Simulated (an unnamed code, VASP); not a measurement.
# H86C89O17 (amorphous poly(ether ketone) with methanol at 300 K) in two plane-wave programs, part 2 of 2

One calculation is typed for both programs; each brings its own data sets. How far apart do they land? Of the first pair: The structure shown is the start of the unnamed-code relaxation below; VASP solves that cell, so the two are compared at the walk's first step.

VASP 6.6.1 and the unnamed code.

So far. Step 3 (VASP: single point, PBE with D4, start cell, pair 1): The run ends at a pressure of 16.19 GPa, with forces up to 4.6 eV/Å. Step 6 (VASP: single point, PBE with D4, relaxed atoms in a …): The run ends at a pressure of 1.17 GPa, with forces up to 0.43 eV/Å.

## (7) Differences

What differs besides the data sets and the points named for the pairs above, as far as they apply: the cutoff is 420 eV in the unnamed code and 600 eV in VASP (PREC = Accurate, projectors in real space). Total energies have different zeros and are not compared.

The two programs side by side:

| quantity | unnamed code | VASP | difference |
| --- | --- | --- | --- |
| pressure (GPa) | 1.09 | 1.17 | -0.07 |
| gap on the k mesh (eV) | 2.365 | 2.360 | +0.005 |

Forces on 7 of the 192 atoms, those with the largest forces and the largest differences (eV/Å; atoms numbered as in POSCAR):

| atom | unnamed code x, y, z | VASP x, y, z |
| --- | --- | --- |
| C8 | 0.006, -0.010, 0.005 | -0.161, 0.141, 0.349 |
| C77 | 0.011, -0.008, -0.001 | 0.277, -0.042, -0.293 |
| O90 | -0.004, 0.004, -0.002 | 0.169, -0.155, -0.362 |
| O92 | 0.003, 0.006, -0.002 | -0.095, -0.389, -0.042 |
| O94 | -0.005, -0.019, -0.001 | 0.219, 0.337, 0.102 |
| O98 | 0.004, -0.001, 0.000 | -0.010, -0.072, -0.399 |
| O100 | 0.005, 0.005, -0.001 | -0.290, 0.039, 0.307 |

The forces differ by 66 meV/Å r.m.s., where the r.m.s. force is 0.006 eV/Å in the unnamed code and 0.067 eV/Å in VASP: the atoms lie near their places of rest in the unnamed code, so a percentage would say little (all taken over all components). A gap on the mesh is an upper bound, since the band edges may lie between its points.

## (8) the unnamed code: relaxation, PBE with D4

This run makes the geometry at which the two programs are then compared. The cell compared in this pair holds 1834.77 Å³, against 1756.69 Å³ for the pair before.

The structure compared here is the end of the unnamed-code relaxation.

Contents of input.yaml:

```yaml
crystal:
  lattice:
    - [12.22451, 0.0282, 0.06239]
    - [0.0282, 12.203, 0.21342]
    - [0.06239, 0.21342, 12.30347]
  atoms:
    - { symbol: C, position: [0.60372, 0.52041, 0.48948] }
    - { symbol: C, position: [0.678, 0.42761, 0.51215] }
    - { symbol: C, position: [0.65813, 0.35645, 0.59904] }
    - { symbol: C, position: [0.72736, 0.27154, 0.62367] }
    - { symbol: C, position: [0.81857, 0.25402, 0.56008] }
    - { symbol: C, position: [0.83749, 0.32369, 0.47166] }
    - { symbol: C, position: [0.76898, 0.40961, 0.44838] }
    - { symbol: C, position: [0.89237, 0.16026, 0.57605] }
    - { symbol: O, position: [0.93802, 0.12254, 0.49806] }
    - { symbol: C, position: [0.91229, 0.11236, 0.68474] }
    - { symbol: C, position: [0.89239, 0.16657, 0.77929] }
    - { symbol: C, position: [0.91331, 0.11755, 0.87812] }
    - { symbol: C, position: [0.95522, 0.01335, 0.88305] }
    - { symbol: C, position: [0.97964, 0.95895, 0.79033] }
    - { symbol: C, position: [0.95763, 0.00877, 0.69226] }
    - { symbol: O, position: [0.97924, 0.9641, 0.97988] }
    - { symbol: C, position: [0.89678, 0.94539, 0.05271] }
    - { symbol: C, position: [0.90295, 0.99162, 0.15193] }
    - { symbol: C, position: [0.83177, 0.95902, 0.23262] }
    - { symbol: C, position: [0.7553, 0.87945, 0.21501] }
    - { symbol: C, position: [0.74557, 0.83966, 0.11214] }
    - { symbol: C, position: [0.8153, 0.87273, 0.03074] }
    - { symbol: C, position: [0.69994, 0.82311, 0.30599] }
    - { symbol: O, position: [0.6746, 0.72732, 0.29928] }
    - { symbol: C, position: [0.68416, 0.87742, 0.40801] }
    - { symbol: C, position: [0.7006, 0.81796, 0.50333] }
    - { symbol: C, position: [0.6897, 0.86421, 0.6021] }
    - { symbol: C, position: [0.65749, 0.97212, 0.60598] }
    - { symbol: C, position: [0.63823, 0.03208, 0.51122] }
    - { symbol: C, position: [0.6531, 0.98565, 0.41347] }
[... 156 atom lines left out ...]
    - { symbol: C, position: [0.182, 0.05289, 0.11861] }
    - { symbol: O, position: [0.12649, 0.14939, 0.08879] }
    - { symbol: H, position: [0.19475, 0.00105, 0.05039] }
    - { symbol: H, position: [0.13278, 0.00829, 0.17799] }
    - { symbol: H, position: [0.26002, 0.06982, 0.15447] }
    - { symbol: H, position: [0.18219, 0.19471, 0.05516] }
kpoints:
  mp_grid: { grid: [1, 1, 1] }
hamiltonian:
  xc: pbe
  dispersion: d4
scf:
  occupations: { method: fixed }
output:
  forces: true
  eigenvalues: true
  stress: true
relax:
  f_tol: 0.05
  max_steps: 70
```

Command:

```sh
$ dft run input.yaml --threads 4 --pin off --max-ram 8192MiB --backend cpu --events-out ev --progress --plain --runs-dir out
```

Numbers of over 12 decimals in the logs are rounded to 6 here.

The log of the run:

```text
[...]
Crystal: 192 atoms, lattice volume = 1834.765 Å³
Basis set: ecut = 420 eV, 35901 PW (Γ), exchange–correlation on 180×180×180 points (8 copies of the dense FFT grid, shifted against one another)
Bands: 464, of which v1, the nominal top of the filled ones, is band 272 counted from 1 (271 counted from 0)
Symmetry: 1 space group operations
[...]
k-points: 1
[...]
- { symbol: C, position: [0.841434, 0.581786, 0.104040] }
    - { symbol: O, position: [0.793407, 0.561411, 0.208740] }
[...]
- { symbol: C, position: [0.080288, 0.414102, 0.900585] }
    - { symbol: O, position: [0.041236, 0.515204, 0.940791] }
[...]
- { symbol: C, position: [0.188482, 0.052228, 0.095820] }
    - { symbol: O, position: [0.124335, 0.148647, 0.076265] }
    - { symbol: H, position: [0.234091, 0.028995, 0.022568] }
    - { symbol: H, position: [0.132725, -0.015011, 0.118119] }
    - { symbol: H, position: [0.247394, 0.062870, 0.161957] }
    - { symbol: H, position: [0.179027, 0.204300, 0.055408] }
```

It took 5.1 min on 4 threads of Intel Xeon Platinum 8275CL at 3.00GHz (Skylake/Cascade Lake), shared host; peak memory 2.7 GiB.

## (9) VASP: single point, PBE with D4, relaxed atoms in a fixed cell, pair 3

The same cell, functional and mesh now go to VASP, with its own data sets.

Contents of INCAR:

```
SYSTEM = H86C89O17
PREC = Accurate
ENCUT = 600
EDIFF = 1E-06
NELM = 120
ISMEAR = 0
SIGMA = 0.01
LREAL = Auto
ALGO = Normal
GGA = PE
IVDW = 13
NBANDS = 416
LORBIT = 11
LWAVE = .FALSE.
LCHARG = .FALSE.
ISIF = 2
LASPH = .TRUE.
GGA_COMPAT = .FALSE.
EFERMI = MIDGAP
NCORE = 4
```

Contents of POSCAR:

```
H86C89O17
1.0
   12.2245100000      0.0282000000      0.0623900000
    0.0282000000     12.2030000000      0.2134200000
    0.0623900000      0.2134200000     12.3034700000
C O H
89 17 86
Direct
    0.5913300000      0.5311700000      0.4922600000
    0.6702500000      0.4390400000      0.5138200000
    0.6541400000      0.3666900000      0.6035500000
    0.7265400000      0.2809600000      0.6261700000
    0.8167900000      0.2636500000      0.5572500000
    0.8325000000      0.3351000000      0.4667600000
    0.7611200000      0.4221700000      0.4457400000
    0.8914400000      0.1672400000      0.5690700000
    0.9144200000      0.1164100000      0.6783600000
    0.9013000000      0.1722000000      0.7756900000
    0.9251700000      0.1208300000      0.8752900000
    0.9627500000      0.0125500000      0.8777100000
    0.9805200000      0.9564000000      0.7821100000
    0.9558300000      0.0087200000      0.6833600000
    0.9022400000      0.9434600000      0.0493100000
    0.9066600000      0.9945600000      0.1486200000
    0.8323600000      0.9641300000      0.2305400000
    0.7548600000      0.8821600000      0.2137500000
    0.7466200000      0.8380400000      0.1101300000
    0.8196500000      0.8685300000      0.0276800000
    0.6978500000      0.8258900000      0.3067700000
    0.6828300000      0.8813500000      0.4107600000
    0.6997800000      0.8203500000      0.5078100000
    0.6901200000      0.8675300000      0.6086900000
    0.6584100000      0.9779400000      0.6129500000
    0.6390200000      0.0395900000      0.5164500000
    0.6528000000      0.9921800000      0.4165900000
    0.6813100000      0.9771900000      0.8053500000
    0.2751100000      0.8851300000      0.7633600000
    0.3233700000      0.8762500000      0.8746100000
[... 156 atom lines left out ...]
    0.0329300000      0.3442600000      0.9347100000
    0.0476500000      0.5099600000      0.0206700000
    0.2340900000      0.0289900000      0.0225700000
    0.1327200000      0.9849900000      0.1181200000
    0.2473900000      0.0628700000      0.1619600000
    0.1790300000      0.2043000000      0.0554100000
```

Contents of KPOINTS:

```
Automatic mesh
0
Gamma
1 1 1
0 0 0
```

The projector-augmented-wave data sets are C, O and H (PBE family, release 64).

Command:

```sh
$ mpirun -np 16 vasp_gam
```

The log of the run:

```text
[... set-up lines as in an earlier step ...]
 entering main loop
       N       E                     dE             d eps       ncg     rms          rms(c)
DAV:   1     0.406758736945E+04    0.40676E+04   -0.31469E+05   832   0.138E+03
DAV:   2    -0.871475556084E+03   -0.49391E+04   -0.46365E+04  1024   0.307E+02
DAV:   3    -0.132153479690E+04   -0.45006E+03   -0.44452E+03  1032   0.928E+01
DAV:   4    -0.133212519332E+04   -0.10590E+02   -0.10545E+02  1056   0.157E+01
[...]
DAV:  16    -0.122848868304E+04    0.10708E-04   -0.46000E-05   944   0.146E-02    0.107E-02
DAV:  17    -0.122848867846E+04    0.45803E-05   -0.10586E-05  1024   0.890E-03    0.583E-03
DAV:  18    -0.122848867772E+04    0.73324E-06   -0.79567E-06  1000   0.697E-03
   1 F= -.12420390E+04 E0= -.12420390E+04  d E =0.000000E+00
```

OUTCAR, selected parts (step 9):

```text
  FREE ENERGIE OF THE ION-ELECTRON SYSTEM (eV)
  ---------------------------------------------------
  free  energy   TOTEN  =     -1242.0389636195 eV

  energy  without entropy=    -1242.0389636195  energy(sigma->0) =    -1242.03896362
```

The run ends at a pressure of 0.60 GPa, with forces up to 0.44 eV/Å.

## (10) Differences

Both answers:

| quantity | unnamed code | VASP | difference |
| --- | --- | --- | --- |
| pressure (GPa) | 0.53 | 0.60 | -0.07 |
| gap on the k mesh (eV) | 2.404 | 2.398 | +0.005 |

Forces on 7 of the 192 atoms, those with the largest forces and the largest differences (eV/Å; atoms numbered as in POSCAR):

| atom | unnamed code x, y, z | VASP x, y, z |
| --- | --- | --- |
| C8 | 0.009, 0.000, 0.005 | -0.167, 0.163, 0.349 |
| C36 | -0.003, 0.003, -0.008 | -0.203, -0.341, -0.107 |
| O90 | -0.003, -0.001, -0.004 | 0.180, -0.173, -0.366 |
| O92 | -0.002, 0.003, 0.000 | -0.101, -0.396, -0.040 |
| O94 | 0.002, -0.003, 0.002 | 0.215, 0.361, 0.108 |
| O98 | 0.001, -0.002, -0.002 | -0.020, -0.071, -0.396 |
| O100 | -0.002, 0.000, 0.003 | -0.291, 0.023, 0.314 |

The forces differ by 66 meV/Å r.m.s., where the r.m.s. force is 0.004 eV/Å in the unnamed code and 0.066 eV/Å in VASP: the atoms lie near their places of rest in the unnamed code, so a percentage would say little (all taken over all components). A gap on the mesh is an upper bound, since the band edges may lie between its points.

## (11) Outcome

| Property | Result |
| --- | --- |
| r.m.s. force difference (single point, PBE with D4, start cell, pair 1) | 10 % of the r.m.s. force |
| r.m.s. force difference (single point, PBE with D4, relaxed atoms in a fixed cell, pair 2) | 66 meV/Å |
| r.m.s. force difference (single point, PBE with D4, relaxed atoms in a fixed cell, pair 3) | 66 meV/Å |

The r.m.s. force difference is 66 meV/Å (single point, PBE with D4, relaxed atoms in a fixed cell, pair 3), beyond the 12 meV/Å picked in this series as the mark of a large difference. What causes the difference of the single point, PBE with D4, start cell, pair 1 pair stays open here. What causes the difference of the single point, PBE with D4, relaxed atoms in a fixed cell, pair 2 pair stays open here. What causes the difference of the single point, PBE with D4, relaxed atoms in a fixed cell, pair 3 pair stays open here. 1 further pair of this series is not shown here. How closely two codes agree says nothing of how well the functional describes the real material.

[Lines on the potential files, build, host, timing and source positions are cut from VASP's logs without a mark.]

[Logs are printed without paths, hosts, clocks, repeated set-up lines and the standing remarks that a program may print on its own settings, such as how far it seeks lower states.]

[Hosts, paths, dates, database ids (printed as entryN), source tags and the programs' standing remarks are cut or masked in the printed files.]

[VASP runs that did not converge can be left out without a line of their own.]
